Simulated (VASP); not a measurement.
# BaNi2P2 with PBEsol + U: from relaxation to properties, part 11 of 13

Aim: relax BaNi2P2, then compute properties on the relaxed cell. Left out of this account: 1 further run (bands with PBEsol + U: it shows nothing beyond the runs told). The start is a computed cell from the Materials Project.

VASP 6.6.1, plane waves and PAW; the level of theory is named at each step.

Still holding for the runs below: This run has no spin polarisation, although Ni can carry a moment. The k-mesh is coarse for a metal. A U on the itinerant d states of such a compound is hard to justify; it moves the bands at the Fermi level.

So far. Step 11 (Bands along the symmetry lines (PBEsol + U)): There is no gap at this level. Step 12 (Density of states (PBEsol + U)): The finer mesh and the other smearing move the Fermi level by +0.06 eV from the 6×6×6 run, one measure of the sampling error in the zero of the bands above. Of the states within 0.3 eV of the Fermi level, the largest shares in the PAW spheres are Ni d 38 %, P p 13 % and Ba d 7 %. The rest lies in smaller channels or between the spheres.

## (13) Bands along the symmetry lines (PBEsol + U + SOC)

This step: PBEsol, DFT+U (Ni d 3 eV), spin-orbit coupling, no spin polarisation; plane waves and PAW (Ba_sv, Ni, P) (VASP 6.6.1).

The mesh alone shows little of the dispersion and can miss band extrema, so KPOINTS_OPT adds a path through the symmetry points after the self-consistent cycle. Spin-orbit coupling needs spinors and the noncollinear program, where each band holds one electron.

The input, INCAR:

```
SYSTEM = BaNi2P2
PREC = Accurate
ENCUT = 400
EDIFF = 1E-06
NELM = 100
ISMEAR = 0
SIGMA = 0.05
LREAL = .FALSE.
ALGO = Normal
GGA = PS
LNONCOLLINEAR = .TRUE.
MAGMOM = 0 0 -0 0 0 -0 0 0 -0 0 0 -0 0 0 -0
NBANDS = 52
GGA_COMPAT = .FALSE.
LASPH = .TRUE.
LSORBIT = .TRUE.
LORBMOM = .TRUE.
ISYM = -1
LDAU = .TRUE.
LDAUTYPE = 2
LDAUL = -1 2 -1
LDAUU = 0 3 0
LDAUJ = 0 0 0
LDAUPRINT = 1
LMAXMIX = 4
LORBIT = 11
LWAVE = .FALSE.
LCHARG = .FALSE.
KPAR = 8
```

The input, POSCAR:

```
BaNi2P2
1.0
   -3.8973107115      0.0000000000      0.0000000000
    0.0000000000      3.8973107115      0.0000000000
    1.9486553558     -1.9486553558     -5.8078094482
Ba Ni P
1 2 2
Direct
    0.0000000000      0.0000000000      0.0000000000
    0.7500000000      0.2500000000      0.5000000000
    0.2500000000      0.7500000000      0.5000000000
    0.3373467814      0.3373467814      0.6746935628
    0.6626532186      0.6626532186      0.3253064372
```

The input, KPOINTS:

```
Automatic mesh
0
Gamma
5 5 5
0 0 0
```

The input, KPOINTS_OPT:

```
Line mode
16
Line-mode
Reciprocal
  0.00000000   0.00000000   0.00000000 GAMMA
 -0.50000000   0.50000000   0.00000000 X

 -0.50000000   0.50000000   0.00000000 X
 -0.44371206   0.55628794  -0.05628794 Y

 -0.44371206   0.55628794  -0.05628794 Y
  0.00000000   0.55628794  -0.27814397 S

  0.00000000   0.55628794  -0.27814397 S
  0.00000000   0.00000000   0.00000000 GAMMA

  0.00000000   0.00000000   0.00000000 GAMMA
  0.00000000   0.00000000   0.50000000 Z

  0.00000000   0.00000000   0.50000000 Z
  0.00000000   0.44371206   0.27814397 S1

  0.00000000   0.44371206   0.27814397 S1
  0.00000000   0.50000000   0.00000000 N

  0.00000000   0.50000000   0.00000000 N
 -0.50000000   0.50000000   0.25000000 P

 -0.50000000   0.50000000   0.25000000 P
 -0.44371206   0.44371206   0.50000000 Y1

 -0.44371206   0.44371206   0.50000000 Y1
  0.00000000   0.00000000   0.50000000 Z

 -0.50000000   0.50000000   0.00000000 X
 -0.50000000   0.50000000   0.25000000 P
```

PAW data sets: Ba_sv, Ni and P (PBE family, release 64).

The run is started by

```bash
$ mpirun -np 8 vasp_ncl
```

The log of the run:

```text
[... set-up lines as in an earlier step ...]
 entering main loop
       N       E                     dE             d eps       ncg     rms          rms(c)
DAV:   1     0.309473593595E+03    0.30947E+03   -0.14535E+04 13000   0.134E+03
DAV:   2     0.899462233862E+01   -0.30048E+03   -0.28536E+03 13128   0.344E+02
DAV:   3    -0.273553712542E+02   -0.36350E+02   -0.34833E+02 16036   0.139E+02
DAV:   4    -0.292117961932E+02   -0.18564E+01   -0.18342E+01 17856   0.287E+01
DAV:   5    -0.292997940649E+02   -0.87998E-01   -0.87895E-01 19996   0.549E+00    0.208E+01
DAV:   6    -0.346381323406E+02   -0.53383E+01   -0.67800E+01 16648   0.138E+02    0.263E+01
DAV:   7    -0.266052814152E+02    0.80329E+01   -0.21824E+01 16468   0.903E+01    0.652E+00
DAV:   8    -0.267152972808E+02   -0.11002E+00   -0.59545E+00 19472   0.250E+01    0.446E+00
DAV:   9    -0.266282771442E+02    0.87020E-01   -0.73904E-01 18056   0.116E+01    0.119E+00
DAV:  10    -0.266301101792E+02   -0.18330E-02   -0.49196E-02 18416   0.217E+00    0.678E-01
DAV:  11    -0.266317065721E+02   -0.15964E-02   -0.14542E-02 18564   0.367E+00    0.652E-01
DAV:  12    -0.266296118318E+02    0.20947E-02   -0.85741E-03 16808   0.317E+00    0.332E-01
DAV:  13    -0.266296447319E+02   -0.32900E-04   -0.22157E-03 19360   0.764E-01    0.102E-01
DAV:  14    -0.266296814390E+02   -0.36707E-04   -0.42243E-04 16036   0.203E-01    0.480E-02
DAV:  15    -0.266296694345E+02    0.12005E-04   -0.58380E-05 19036   0.102E-01    0.229E-02
DAV:  16    -0.266296703563E+02   -0.92187E-06   -0.23722E-05 16352   0.567E-02    0.998E-03
DAV:  17    -0.266296719447E+02   -0.15884E-05   -0.16434E-06 13084   0.179E-02    0.103E-02
DAV:  18    -0.266296714682E+02    0.47645E-06   -0.50373E-07  8032   0.119E-02
   1 F= -.26629671E+02 E0= -.26625862E+02  d E =-.761987E-02  mag=    -0.0067    -0.0004    -0.0024
 Start KPOINTS_OPT (optional k-point list driver)
k-point batch [1-125\176]
       N       E                     dE             ncg
DAV:   1     0.412157985248E+05   -0.52570E+05    13000
DAV:   2     0.472082634777E+04   -0.36495E+05    13136
DAV:   3     0.449445240756E+03   -0.42714E+04    15772
DAV:   4     0.244834972645E+03   -0.20461E+03    17592
DAV:   5     0.236745671466E+03   -0.80893E+01    19348
DAV:   6     0.236592312654E+03   -0.15336E+00    17152
DAV:   7     0.236586652790E+03   -0.56599E-02    19208
DAV:   8     0.236586550667E+03   -0.10212E-03    16984
DAV:   9     0.236586548230E+03   -0.24374E-05    10732
DAV:  10     0.236586547745E+03   -0.48547E-06     9792
k-point batch [126-176\176]
       N       E                     dE             ncg
DAV:   1     0.601009367298E+05   -0.39743E+05     5304
DAV:   2     0.455129037438E+05   -0.14588E+05     5404
DAV:   3     0.439097120639E+05   -0.16032E+04     6188
DAV:   4     0.438369042165E+05   -0.72808E+02     6920
DAV:   5     0.438337297688E+05   -0.31744E+01     7860
DAV:   6     0.438336672996E+05   -0.62469E-01     6808
DAV:   7     0.438336654345E+05   -0.18651E-02     7680
DAV:   8     0.438336653999E+05   -0.34604E-04     6756
DAV:   9     0.438336653991E+05   -0.76240E-06     3992
```

Wall time 4.9 min (8 MPI ranks of AMD EPYC 7R43, shared host); peak memory 8.3 GiB; 35 min of CPU time.

OUTCAR, selected parts (step 13):

```text
   k-points           NKPTS =    125   k-points in BZ     NKDIM =    125   number of bands    NBANDS=     52

   NELECT =      40.0000    total number of electrons

atom =   2  type =  2  l = 2

 onsite density matrix

spin component  1

  0.9064  0.0000 -0.0000  0.0000 -0.0000      0.0000  0.0000 -0.0000 -0.0000  0.0081
  0.0000  0.8582 -0.0000 -0.0000 -0.0000     -0.0000  0.0000 -0.0000  0.0030  0.0000
 -0.0000 -0.0000  0.8864 -0.0000 -0.0000      0.0000  0.0000  0.0000 -0.0000 -0.0000
  0.0000 -0.0000 -0.0000  0.8582  0.0000      0.0000 -0.0030  0.0000 -0.0000  0.0000
 -0.0000 -0.0000 -0.0000  0.0000  0.8196     -0.0081 -0.0000  0.0000 -0.0000 -0.0000

spin component  2

 -0.0006  0.0035 -0.0000 -0.0000  0.0000      0.0000 -0.0000  0.0000 -0.0035  0.0001
 -0.0035 -0.0003  0.0000  0.0000  0.0000      0.0000  0.0000 -0.0052 -0.0000 -0.0030
 -0.0000 -0.0000 -0.0003 -0.0052  0.0000      0.0000  0.0052  0.0000 -0.0000  0.0000
 -0.0000 -0.0000  0.0052 -0.0003 -0.0030      0.0035 -0.0000  0.0000  0.0000 -0.0000
  0.0000 -0.0000  0.0000  0.0030 -0.0001      0.0001  0.0030  0.0000  0.0000  0.0000

spin component  3

 -0.0006 -0.0035 -0.0000 -0.0000  0.0000     -0.0000 -0.0000 -0.0000 -0.0035 -0.0001
  0.0035 -0.0003 -0.0000 -0.0000 -0.0000      0.0000 -0.0000 -0.0052  0.0000 -0.0030
 -0.0000  0.0000 -0.0003  0.0052  0.0000     -0.0000  0.0052 -0.0000 -0.0000 -0.0000
 -0.0000  0.0000 -0.0052 -0.0003  0.0030      0.0035  0.0000  0.0000 -0.0000 -0.0000
  0.0000  0.0000  0.0000 -0.0030 -0.0001     -0.0001  0.0030 -0.0000  0.0000 -0.0000

spin component  4

  0.9070 -0.0000 -0.0000 -0.0000 -0.0000     -0.0000  0.0000 -0.0000 -0.0000 -0.0080
 -0.0000  0.8584  0.0000 -0.0000  0.0000     -0.0000 -0.0000 -0.0000 -0.0030  0.0000
 -0.0000  0.0000  0.8867  0.0000  0.0000      0.0000  0.0000 -0.0000 -0.0000 -0.0000
 -0.0000 -0.0000  0.0000  0.8584 -0.0000      0.0000  0.0030  0.0000  0.0000  0.0000
 -0.0000  0.0000  0.0000 -0.0000  0.8197      0.0080 -0.0000  0.0000 -0.0000  0.0000

 occupancies and eigenvectors

  o =  0.8184  v = -0.0731  0.0368  0.0000  0.0019  0.0000  0.0407  0.0629  0.0000  0.0000 -0.0253      0.0000  0.0018  0.0000 -0.0361  0.8592  0.0021  0.0000  0.0000  0.0626  0.4935
  o =  0.8187  v = -0.0437 -0.0631  0.0000 -0.0032 -0.0001 -0.0737  0.0357 -0.0000 -0.0000  0.0440      0.0000 -0.0033 -0.0000  0.0635  0.4940 -0.0038 -0.0000  0.0000  0.0363 -0.8579
  o =  0.8550  v = -0.0066  0.6947 -0.0016  0.0435  0.0000 -0.1079  0.0099 -0.0001  0.0048  0.0059      0.0000  0.0437  0.0138 -0.6981  0.0038 -0.0068  0.0049 -0.0004 -0.0731 -0.0936
  o =  0.8553  v = -0.1095 -0.0778  0.0001 -0.0045 -0.0000  0.0033 -0.6998 -0.0008 -0.0002 -0.0003      0.0000  0.0004 -0.0010 -0.0146  0.0925  0.0002 -0.0002 -0.0153 -0.6951  0.0046
  o =  0.8593  v = -0.0076  0.6583  0.0059  0.0373  0.0000  0.0013  0.0858  0.0137 -0.0142  0.0002      0.0000 -0.0347  0.0548  0.6756  0.0056 -0.0002 -0.0141  0.2545 -0.1782  0.0011
  o =  0.8594  v =  0.0016 -0.1753  0.0243  0.0006  0.0000  0.0068  0.6733 -0.0020 -0.0631  0.0008      0.0000  0.0118  0.2572 -0.0929 -0.0010 -0.0010 -0.0628 -0.0474 -0.6559  0.0050
  o =  0.8882  v =  0.0003 -0.1036  0.1022 -0.0081  0.0000 -0.0004 -0.1539  0.0404  0.0200 -0.0000      0.0000  0.0076  0.7906 -0.1062 -0.0000  0.0001  0.0200  0.5403  0.1557 -0.0000
  o =  0.8888  v = -0.0005  0.1512  0.0513  0.0060 -0.0000 -0.0003 -0.1038 -0.0325  0.0098 -0.0000      0.0000 -0.0062  0.5402  0.1496  0.0000  0.0000  0.0097 -0.7987  0.1014 -0.0000
  o =  0.9073  v =  0.8255  0.0400 -0.0000  0.0022 -0.0000  0.5458 -0.0604 -0.0000 -0.0000  0.0029      0.0000  0.0021  0.0001 -0.0393  0.0805  0.0294 -0.0000 -0.0002 -0.0600 -0.0535
  o =  0.9086  v = -0.5470  0.0578 -0.0000  0.0031 -0.0000  0.8248  0.0383 -0.0000 -0.0000  0.0042      0.0000  0.0031  0.0002 -0.0582 -0.0514  0.0444 -0.0000  0.0001  0.0389 -0.0779

atom =   3  type =  2  l = 2

 onsite density matrix

spin component  1

[...]
o =  0.9073  v =  0.8255  0.0400 -0.0000  0.0021 -0.0000  0.5458 -0.0604 -0.0000 -0.0000  0.0029      0.0000  0.0021  0.0001 -0.0394  0.0806  0.0292 -0.0000 -0.0002 -0.0600 -0.0535
  o =  0.9087  v = -0.5470  0.0579 -0.0000  0.0031 -0.0000  0.8249  0.0383  0.0000 -0.0000  0.0042      0.0000  0.0031  0.0001 -0.0583 -0.0515  0.0441 -0.0000  0.0001  0.0389 -0.0779

 E-fermi :   6.6047

 k-point     1 :       0.0000    0.0000    0.0000
  band No.  band energies     occupation
    ...
     34       5.0022      1.00000
     35       5.0273      1.00000
     36       5.0379      1.00000
     37       5.0379      1.00000
     38       5.0400      1.00000
     39       6.9526      0.00000
     40       6.9541      0.00000
     41       8.5477      0.00000
     42       8.5492      0.00000
     43       8.5756      0.00000
    ...

 k-point     2 :       0.2000    0.0000    0.0000
  band No.  band energies     occupation
    ...
     34       4.5638      1.00000
     35       4.9449      1.00000
     36       4.9498      1.00000
     37       5.7606      1.00000
     38       5.7673      1.00000
     39       6.6644      0.04577
     40       6.6673      0.03824
     41       8.0618      0.00000
     42       8.0656      0.00000
     43       8.5357      0.00000
    ...

  Total        0.1061557      0.1061393      0.0191530     -0.0002439      0.0001028     -0.0000999
  in kB        1.9280202      1.9277224      0.3478611     -0.0044304      0.0018666     -0.0018146
  external PRESSURE =       1.4012012 kB  Pullay stress =       0.0000000 kB

 POSITION                                       TOTAL-FORCE (eV/Angst)
 -----------------------------------------------------------------------------------
      0.00000      0.00000      0.00000        -0.000000      0.000000     -0.000000
     -1.94866     -0.00000     -2.90390         0.000006      0.000004      0.000001
      0.00000      1.94866     -2.90390        -0.000005     -0.000005      0.000000
      0.00000     -0.00000     -3.91849         0.000009     -0.000011     -0.035475
     -1.94866      1.94866     -1.88932        -0.000010      0.000011      0.035475
 -----------------------------------------------------------------------------------
    total drift:                                0.000001     -0.000000     -0.000001

  FREE ENERGIE OF THE ION-ELECTRON SYSTEM (eV)
  ---------------------------------------------------
  free  energy   TOTEN  =       -26.6296714682 eV

  energy  without entropy=      -26.6220515936  energy(sigma->0) =      -26.62586153

 orbital moment (x)

 # of ion     p       d       tot
 ----------------------------------------
  1        -0.000   0.000   0.000
  2        -0.000  -0.000  -0.000
  3        -0.000  -0.000  -0.000
  4        -0.000   0.000  -0.000
  5        -0.000   0.000  -0.000
 ----------------------------------------
           -0.000  -0.000  -0.000

 orbital moment (y)

 orbital moment (z)

 # of ion     p       d       tot
 ----------------------------------------
  1        -0.000  -0.000  -0.000
  2         0.000  -0.000  -0.000
  3         0.000  -0.000  -0.000
  4         0.000   0.000   0.000
  5         0.000   0.000   0.000
 ----------------------------------------
            0.000  -0.001  -0.001

 Spin-Orbit-Coupling matrix elements
 Ion:    1  E_soc:     -0.3977869
 Ion:    2  E_soc:     -0.0162921
 Ion:    3  E_soc:     -0.0162928
 Ion:    4  E_soc:     -0.0006919
 Ion:    5  E_soc:     -0.0006919

 magnetization (x)
# of ion       s       p       d       tot
------------------------------------------
    1       -0.000  -0.000  -0.000  -0.001
    2       -0.000  -0.000  -0.004  -0.004
    3       -0.000  -0.000  -0.004  -0.004
    4       -0.000  -0.001   0.000  -0.001
    5       -0.000  -0.001   0.000  -0.001
--------------------------------------------------
tot         -0.000  -0.002  -0.008  -0.011

 magnetization (y)
# of ion       s       p       d       tot
------------------------------------------
    1       -0.000  -0.000  -0.000  -0.000
    2       -0.000  -0.000  -0.000  -0.000
    3       -0.000  -0.000  -0.000  -0.000
    4       -0.000  -0.000   0.000  -0.000
    5       -0.000  -0.000   0.000  -0.000
--------------------------------------------------
tot         -0.000  -0.000  -0.000  -0.001

 magnetization (z)
# of ion       s       p       d       tot
------------------------------------------
    1       -0.000  -0.000  -0.000  -0.000
    2       -0.000  -0.000  -0.002  -0.002
    3       -0.000  -0.000  -0.002  -0.002
    4       -0.000  -0.000   0.000  -0.000
    5       -0.000  -0.000   0.000  -0.000
--------------------------------------------------
tot         -0.000  -0.001  -0.004  -0.005

[... 4 parts as in an earlier step ...]

[... 8 further parts left out ...]
```

This step gave:

- SCF cycles: 18
- bands: 52
- irreducible k-points: 125
- free energy (TOTEN): -26.63 eV
- energy at zero smearing: -26.63 eV
- Fermi energy: 6.605 eV
- pressure: 0.1401 GPa
- moment of the cell, from the last line of the log: -0.01035, -5.55e-4, -0.004419 μB

On-site spin-orbit energy by atom:

| atom | on-site spin-orbit energy (eV) |
| --- | --- |
| Ba1 | -0.398 |
| Ni2 | -0.016 |
| Ni3 | -0.016 |
| P4 | -0.001 |
| P5 | -0.001 |

The electronic bands at the labelled points (eV, zero at the Fermi level; # counts the bands kept):

```csv
point,#25,#26,#27,#28,#29,#30,#31,#32
Γ,-1.57,-1.57,0.35,0.35,1.94,1.94,1.97,1.97
0.53 of the way,-1.20,-1.20,-0.03,-0.03,0.09,0.09,1.49,1.49
X,-1.36,-1.36,-1.24,-1.23,-1.16,-1.15,-0.87,-0.87
0.53 of the way,-1.39,-1.39,-1.18,-1.18,-1.15,-1.15,-0.88,-0.88
Y,-1.41,-1.41,-1.16,-1.15,-1.07,-1.07,-0.91,-0.91
0.53 of the way,-0.76,-0.76,-0.39,-0.39,-0.28,-0.28,0.26,0.26
S,0.14,0.14,0.21,0.22,1.08,1.08,1.22,1.22
0.53 of the way,-0.58,-0.58,-0.24,-0.23,1.17,1.18,1.89,1.90
Γ,-1.57,-1.57,0.35,0.35,1.94,1.94,1.97,1.97
0.47 of the way,-1.47,-1.47,0.46,0.46,1.74,1.74,1.87,1.87
Z,-0.46,-0.46,-0.26,-0.26,0.58,0.58,1.75,1.75
0.47 of the way,-0.66,-0.65,0.29,0.29,1.18,1.19,1.29,1.29
S1,0.14,0.14,0.21,0.22,1.08,1.08,1.22,1.22
0.47 of the way,0.19,0.19,0.24,0.24,0.93,0.93,0.99,0.99
N,0.24,0.25,0.37,0.37,0.71,0.71,0.86,0.86
0.53 of the way,-0.90,-0.89,-0.74,-0.74,-0.65,-0.65,0.16,0.16
P,-1.47,-1.46,-1.36,-1.35,-1.17,-1.16,-1.04,-1.04
0.47 of the way,-1.41,-1.41,-1.26,-1.26,-1.15,-1.15,-0.93,-0.93
Y1,-1.41,-1.41,-1.16,-1.15,-1.07,-1.07,-0.91,-0.91
0.53 of the way,-0.80,-0.79,0.10,0.10,0.22,0.22,0.89,0.89
Z,-0.46,-0.46,-0.26,-0.26,0.58,0.58,1.75,1.75
jump to X,-1.36,-1.36,-1.24,-1.23,-1.16,-1.15,-0.87,-0.87
0.47 of the way,-1.37,-1.37,-1.26,-1.26,-1.16,-1.16,-0.95,-0.95
P,-1.47,-1.46,-1.36,-1.35,-1.17,-1.16,-1.04,-1.04
```

Of the projections kept (Ba, Ni, P), the largest for each band there; the rest of the weight can lie on other orbitals:

```csv
point,#25,#26,#27,#28,#29,#30,#31,#32
Γ,Ni 0.90,Ni 0.90,Ba 0.89,Ba 0.89,Ni 0.56,Ni 0.56,Ni 0.54,Ni 0.54
X,P 0.51,P 0.51,Ni 0.95,Ni 0.95,Ni 0.91,Ni 0.91,Ni 0.69,Ni 0.69
Y,Ni 0.69,Ni 0.69,Ni 0.92,Ni 0.92,Ni 0.82,Ni 0.82,Ni 0.72,Ni 0.72
S,Ni 0.68,Ni 0.68,Ni 0.63,Ni 0.63,Ni 0.66,Ni 0.66,Ni 0.62,Ni 0.62
Γ,Ni 0.90,Ni 0.90,Ba 0.89,Ba 0.89,Ni 0.56,Ni 0.56,Ni 0.54,Ni 0.54
Z,Ni 0.70,Ni 0.70,Ba 0.49,Ba 0.49,Ba 0.57,Ba 0.57,Ni 0.55,Ni 0.55
```

There is no gap at this level.

[end of part 11 of 13]

[Lines on the potential files, build, host, timing and source positions are cut from VASP's logs without a mark.]

[Logs are printed without paths, hosts, clocks, repeated set-up lines and the standing remarks that a program may print on its own settings, such as how far it seeks lower states.]

[Hosts, paths, dates, database ids (printed as entryN), source tags and the programs' standing remarks are cut or masked in the printed files.]

[A measured line is paired with the nearest computed mode of its activity, which favours agreement.]

[In band tables of VASP the shares of atoms and orbitals are scaled to a sum of 1 inside the atoms' spheres.]
